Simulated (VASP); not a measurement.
# LuSe (Immm) in VASP: single point with PBEsol

Aim: the single point of LuSe with PBEsol.

All numbers are computed with VASP 6.6.1; they aren't measurements. Logs are shortened: lines on timing, memory, paths and dates and some standing lists are left out, and cuts for length are marked.

## (1) The cell of the first run

It takes space group Immm (No. 71, orthorhombic). Conventional cell: a = 3.945 Å, b = 4.220 Å, c = 5.552 Å, α = 90.00°, β = 90.00°, γ = 90.00°. Within 3.7 Å of Lu (site symmetry mmm) lie 6 Se at 2.78 to 2.89 Å. Within 3.7 Å of Se (site symmetry mmm) lie 6 Lu at 2.78 to 2.89 Å.

## (2) Single point, PBEsol

INCAR

```
  ALGO = Normal
  EDIFF = 1E-6
  ENCUT = 520
  GGA = PS
  ISIF = 2
  ISMEAR = 0
  LASPH = True
  LCHARG = True
  LELF = True
  LREAL = False
  LVHAR = True
  LWAVE = False
  NBANDS = 22
  NELM = 80
  PREC = Accurate
  SIGMA = 0.15
```

KPOINTS

```
k-points
0
Gamma
  14 14 14
```

POSCAR

```
LuSe
1.0
   -0.0971521789      2.8868076017      2.7757765401
    2.8868076017     -0.0971521789      2.7757765401
    2.7896554228      2.7896554228      0.0000000000
Lu Se
1 1
Direct
    0.5000000000      0.5000000000      0.5000000000
    0.0000000000      0.0000000000      0.0000000000
```

Potentials or basis: VASP PAW PBE potentials, release 64 (Lu, Se).

Run with:

```
cat potpaw_PBE.64/Lu/POTCAR potpaw_PBE.64/Se/POTCAR > POTCAR
mpirun -np 1 vasp_std > vasp.out
```

OUTCAR:

```text
EDIFF = 1E-6
   ENCUT = 520
   GGA = PS
   ISIF = 2
   ISMEAR = 0
   LASPH = True
   LREAL = False
   NELM = 80
   PREC = Accurate

 ion  position               nearest neighbor table
   1  0.500  0.500  0.500-   2 2.78   2 2.78   2 2.89   2 2.89   2 2.89   2 2.89
   2  0.000  0.000  0.000-   1 2.78   1 2.78   1 2.89   1 2.89   1 2.89   1 2.89

  LATTYP: Found a body centered orthorhombic cell.
 ALAT       =     3.9451685333
 B/A-ratio  =     1.0696517413
 C/A-ratio  =     1.4071776740

  Lattice vectors:

 A1 = (   0.0971521789,  -2.8868076017,  -2.7757765401)
 A2 = (  -0.0971521789,   2.8868076017,  -2.7757765401)
 A3 = (   2.8868076017,  -0.0971521789,   2.7757765401)

Analysis of symmetry for initial positions (statically):
=====================================================================
 Subroutine PRICEL returns:
 Original cell was already a primitive cell.

 Routine SETGRP: Setting up the symmetry group for a
 body centered orthorhombic supercell.

 Subroutine GETGRP returns: Found  8 space group operations
 (whereof  8 operations were pure point group operations)
 out of a pool of  8 trial point group operations.

The static configuration has the point symmetry D_2h.

Analysis of symmetry for dynamics (positions and initial velocities):
=====================================================================
 Subroutine PRICEL returns:
 Original cell was already a primitive cell.

 Routine SETGRP: Setting up the symmetry group for a
 body centered orthorhombic supercell.

 Subroutine GETGRP returns: Found  8 space group operations
 (whereof  8 operations were pure point group operations)
 out of a pool of  8 trial point group operations.

The dynamic configuration has the point symmetry D_2h.

 Subroutine INISYM returns: Found  8 space group operations
 (whereof  8 operations are pure point group operations),
 and found     1 'primitive' translations

----------------------------------------------------------------------------------------

                                     Primitive cell

  volume of cell :      46.2123

  direct lattice vectors                    reciprocal lattice vectors
    -0.097152179  2.886807602  2.775776540    -0.167562580  0.167562580  0.180129774
     2.886807602 -0.097152179  2.775776540     0.167562580 -0.167562580  0.180129774
     2.789655423  2.789655423  0.000000000     0.179233606  0.179233606 -0.180129774

  length of vectors
     4.005999510  4.005999510  3.945168533     0.297659490  0.297659490  0.310959975

  position of ions in fractional coordinates (direct lattice)
     0.500000000  0.500000000  0.500000000
     0.000000000  0.000000000  0.000000000

  ion indices of the primitive-cell ions
   primitive index   ion index
                 1           1
                 2           2

----------------------------------------------------------------------------------------

 KPOINTS: k-points

Automatic generation of k-mesh.
 Grid dimensions read from file:
 generate k-points for:   14   14   14

 Generating k-lattice:

  Cartesian coordinates                     Fractional coordinates (reciprocal lattice)
    -0.011968756  0.011968756  0.012866412     0.071428571  0.000000000  0.000000000
     0.011968756 -0.011968756  0.012866412     0.000000000  0.071428571  0.000000000
     0.012802400  0.012802400 -0.012866412     0.000000000  0.000000000  0.071428571

  Length of vectors
     0.021261392  0.021261392  0.022211427

  Shift w.r.t. Gamma in fractional coordinates (k-lattice)
     0.000000000  0.000000000  0.000000000

 Subroutine IBZKPT returns following result:
 ===========================================

 Found    428 irreducible k-points:

 Following reciprocal coordinates:
            Coordinates               Weight
  0.000000  0.000000  0.000000      1.000000
  0.071429  0.000000  0.000000      4.000000
  0.142857 -0.000000  0.000000      4.000000
  0.214286  0.000000  0.000000      4.000000
  0.285714 -0.000000  0.000000      4.000000
  0.357143 -0.000000  0.000000      4.000000
[... 16 lines left out ...]
  0.214286  0.142857  0.000000      4.000000
  0.285714  0.142857  0.000000      4.000000
 [... further k-points ...]
   k-points           NKPTS =    428   k-points in BZ     NKDIM =    428   number of bands    NBANDS=     22
   number of dos      NEDOS =    301   number of ions     NIONS =      2
   total plane-waves  NPLWV =  27000
   dimension x,y,z NGX =    30 NGY =   30 NGZ =   30
   dimension x,y,z NGXF=    60 NGYF=   60 NGZF=   60
   ions per type =               1   1
   NGX,Y,Z   is equivalent  to a cutoff of  12.45, 12.45, 12.64 a.u.
   NGXF,Y,Z  is equivalent  to a cutoff of  24.90, 24.90, 25.28 a.u.
 SYSTEM =  unknown system
   PREC   = accura    normal or accurate (medium, high low for compatibility)
   ISTART =      0    job   : 0-new  1-cont  2-samecut
   ICHARG =      2    charge: 1-file 2-atom 10-const
   ISPIN  =      1    spin polarized calculation?
   LNONCOLLINEAR =      F non collinear calculations
   LSORBIT =      F    spin-orbit coupling
   LASPH  =      T    aspherical Exc in radial PAW
   ENCUT  =  520.0 eV  38.22 Ry    6.18 a.u.   7.45  7.45  7.34*2*pi/ulx,y,z
   NELM   =     80;   NELMIN=  2; NELMDL= -5     # of ELM steps
   EDIFF  = 0.1E-05   stopping-criterion for ELM
   LREAL  =      F    real-space projection
   EDIFFG = 0.1E-04   stopping-criterion for IOM
   NSW    =      0    number of steps for IOM
   IBRION =     -1    ionic relax: 0-MD 1-quasi-New 2-CG
   NFREE  =      0    steps in history (QN), initial steepest desc. (CG)
   ISIF   =      2    stress and relaxation
   ISYM   =      2    0-nonsym 1-usesym 2-fastsym
   POTIM  = 0.5000    time-step for ionic-motion
   TEBEG  =    0.0;   TEEND  =   0.0 temperature during run
   PSTRESS=    0.0 pullay stress
   NELECT =      31.0000    total number of electrons
   NUPDOWN=      -1.0000    fix difference up-down
   EMIN   =  10.00;   EMAX   =-10.00  energy-range for DOS
   EFERMI =   0.00;   METHOD = LEGACY
   ISMEAR =     0;   SIGMA  =   0.15  broadening in eV -4-tet -1-fermi 0-gaus
   EFERMI_NEDOS =   21; number of points for ismear=-14 and -15
   IALGO  =     38    algorithm
   IMIX   =      4    mixing-type and parameters
     AMIX     =   0.40;   BMIX     =  1.00
     AMIX_MAG =   1.60;   BMIX_MAG =  1.00
  volume/ion in A,a.u.               =      23.11       155.93
  Fermi-wavevector in a.u.,A,eV,Ry     =   1.433099  2.708164 27.943257  2.053771
  Thomas-Fermi vector in A             =   2.552654
   LORBIT       =      0    0 simple, 1 ext, 2 COOP (PROOUT), +10 PAW based schemes
   GGA     = PS    functional components
   LHFCALC =     F    Hartree Fock is set to
   AEXX    =    0.0000 exact exchange contribution
   IVDW    =     0    specifies the selected vdW correction
   LEPSILON=     F    determine dielectric tensor
   LRPA    =     F    only Hartree local field effects (RPA)
 non-spin polarized calculation
 Gauss-broadening in eV      SIGMA  =   0.15
  energy-cutoff  :      520.00
  volume of cell :       46.21
 maximum number of plane-waves:      1267
 NGX is ok and might be reduce to    30
   NGX = 15   NGY = 15   NGZ = 15

 number of electron      30.9999992 magnetization

 Free energy of the ion-electron system (eV)
  ---------------------------------------------------
  ext. energy  EPLUGINS =         0.00000000
  ---------------------------------------------------
  free energy    TOTEN  =       -11.95059959 eV

  energy without entropy =      -11.93924987  energy(sigma->0) =      -11.94492473

 E-fermi :   5.2850     XC(G=0): -10.9262

 val. band max:        5.2834124646   @ k =   0.5000   0.3571   0.2143
 cond. band min:       5.2878215006   @ k =   0.5000   0.5000   0.2857
 fundamental gap:      0.0044090360
 Fermi energy:         5.2849772491

 k-point     1 :       0.0000    0.0000    0.0000
  band No.  band energies     occupation
      1     -52.1977      2.00000
      2     -22.8752      2.00000
      3     -22.8464      2.00000
      4     -22.8261      2.00000
      5     -10.2827      2.00000
      6      -1.0248      2.00000
[... 14 lines left out ...]
     21       6.2158      0.00000
     22      11.7648      0.00000

 k-point     2 :       0.0714    0.0000    0.0000
  band No.  band energies     occupation
      1     -52.1975      2.00000
      2     -22.8796      2.00000
      3     -22.8491      2.00000
      4     -22.8269      2.00000
      5     -10.2373      2.00000
      6      -1.0305      2.00000
[... 14 lines left out ...]
     21       6.4833      0.00000
     22      11.9577      0.00000

 k-point     3 :       0.1429   -0.0000    0.0000
  band No.  band energies     occupation
      1     -52.1971      2.00000
      2     -22.8952      2.00000
      3     -22.8535      2.00000
      4     -22.8292      2.00000
      5     -10.1068      2.00000
      6      -1.0546      2.00000
[... 14 lines left out ...]
     21       7.2118      0.00000
     22      12.4438      0.00000

 k-point     4 :       0.2143    0.0000    0.0000
  band No.  band energies     occupation
      1     -52.1965      2.00000
      2     -22.9214      2.00000
      3     -22.8559      2.00000
      4     -22.8325      2.00000
      5      -9.9091      2.00000
      6      -1.1176      2.00000
[... 14 lines left out ...]
     21       8.1996      0.00000
     22      12.5154      0.00000

 k-point     5 :       0.2857   -0.0000    0.0000
  band No.  band energies     occupation
      1     -52.1958      2.00000
      2     -22.9516      2.00000
      3     -22.8571      2.00000
      4     -22.8362      2.00000
      5      -9.6743      2.00000
      6      -1.3170      2.00000
[... 417 lines left out ...]
 k-point    22 :       0.1429    0.1429    0.0000
  band No.  band energies     occupation
      1     -52.1967      2.00000
      2     -22.8859      2.00000
      3     -22.8736      2.00000
      4     -22.8348      2.00000
      5     -10.0227      2.00000
      6      -1.0493      2.00000
[... 14 lines left out ...]
     21       8.9492      0.00000
     22      12.9022      0.00000

 k-point    23 :       0.2143    0.1429    0.0000
  band No.  band energies     occupation
      1     -52.1962      2.00000
      2     -22.9051      2.00000
      3     -22.8758      2.00000
      4     -22.8392      2.00000
      5      -9.8800      2.00000
      6      -1.0843      2.00000
[... 14 lines left out ...]
     21       9.9703      0.00000
     22      13.2696      0.00000

 k-point    24 :       0.2857    0.1429    0.0000
  band No.  band energies     occupation
      1     -52.1955      2.00000
      2     -22.9339      2.00000
      3     -22.8739      2.00000
      4     -22.8434      2.00000
      5      -9.6965      2.00000
      6      -1.1886      2.00000
[... 14 lines left out ...]
     21      10.6523      0.00000
     22      12.6945      0.00000

 [... further k-points ...]

------------------------ aborting loop because EDIFF is reached ----------------------------------------

  FORCE on cell =-STRESS in cart. coord.  units (eV):
  Direction    XX          YY          ZZ          XY          YZ          ZX
  --------------------------------------------------------------------------------------
  -------------------------------------------------------------------------------------
  Total       -2.0765902     -2.0765902     -0.3412721      0.1162813      0.0000000      0.0000000
  in kB      -71.9951693    -71.9951693    -11.8318702      4.0314621      0.0000000      0.0000000
  external PRESSURE =     -51.9407363 kB  Pullay stress =       0.0000000 kB

 VOLUME and BASIS-vectors are now :
 -----------------------------------------------------------------------------
  energy-cutoff  :      520.00
  volume of cell :       46.21
      direct lattice vectors                 reciprocal lattice vectors
    -0.097152179  2.886807602  2.775776540    -0.167562580  0.167562580  0.180129774
     2.886807602 -0.097152179  2.775776540     0.167562580 -0.167562580  0.180129774
     2.789655423  2.789655423  0.000000000     0.179233606  0.179233606 -0.180129774

 POSITION                                       TOTAL-FORCE (eV/Angst)
 -----------------------------------------------------------------------------------
      2.78966      2.78966      2.77578         0.000000     -0.000000      0.000000
      0.00000      0.00000      0.00000         0.000000      0.000000     -0.000000
 -----------------------------------------------------------------------------------
    total drift:                                0.000000     -0.000000      0.000000

  FREE ENERGIE OF THE ION-ELECTRON SYSTEM (eV)
  ---------------------------------------------------
  free  energy   TOTEN  =       -11.9505995910 eV

  energy  without entropy=      -11.9392498722  energy(sigma->0) =      -11.94492473
```

It took 3.9 min on 1 thread of Intel Xeon 6975P-C (Granite Rapids), shared host; peak memory 0.56 GiB.

What came out:

```
Free energy            : -11.9506 eV
Pressure               : -5.2 GPa
Band gap on the k mesh : zero (an odd number of electrons rules out a gap without spin polarisation)
```

Levels at points of the mesh, in eV from the Fermi level:
```csv
k point,band 13,band 14,band 15,band 16,band 17,band 18,band 19,band 20
"(0.00, 0.00, 0.00)",-3.14,-2.94,-2.81,-0.56,-0.50,0.08,0.30,0.63
"(0.50, 0.00, 0.00)",-6.16,-4.96,-4.68,1.59,1.87,2.61,2.77,5.46
"(0.50, 0.50, 0.00)",-5.81,-4.41,-3.87,-2.20,0.78,2.00,3.48,3.51
"(0.00, 0.00, 0.50)",-6.16,-5.20,-5.00,1.33,2.35,2.52,2.99,4.68
"(0.50, 0.00, 0.50)",-6.00,-3.99,-3.95,-2.17,0.76,1.83,3.52,3.62
```

Caveat: the stress differs along the axes, from -7 to -1 GPa; the PAW data sets were made with another functional, which shifts forces and pressure a little; spin-orbit coupling is left out, which moves the levels of the heavy elements; an odd number of electrons without spin polarisation forces a metal; a magnetic or distorted state may lie lower.
